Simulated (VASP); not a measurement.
Data:

```
CELL_PARAMETERS angstrom
      0.00000     2.23287     2.23287
      2.23287     0.00000     2.23287
      2.23287     2.23287     0.00000
ATOMIC_POSITIONS crystal
  Nb 0.00000 0.00000 0.00000
  C  0.50000 0.50000 0.50000
```

The numbers are results of MS2 meta-GGA, VASP's PBE PAW potentials (set 64) (plane waves; VASP), not measurements. Run with 520 eV cut-off, 16×16×16 Γ-centred mesh, tetrahedra with Blöchl corrections, potentials Nb_sv C.

**Question.** Give the energies of bands 6 to 11 at the high-symmetry points, in eV from the Fermi level.

**Answer.** 
```tsv
band	Γ	X	U	L	W
6	-1.36	-4.30	-5.39	-7.86	-4.83
7	-1.36	-4.12	-4.47	-5.31	-4.62
8	-1.36	-1.47	-3.66	-5.31	-4.62
9	-0.32	-1.47	-0.37	2.17	1.54
10	-0.32	2.14	2.50	2.17	1.54
11	-0.32	3.26	3.47	3.64	3.27
```

It has no gap at this level: it comes out as a metal or semimetal.

The compound is NbC in the rock salt structure. It was relaxed first. The electron count is odd and the run is not spin-polarised, which forces a metal.
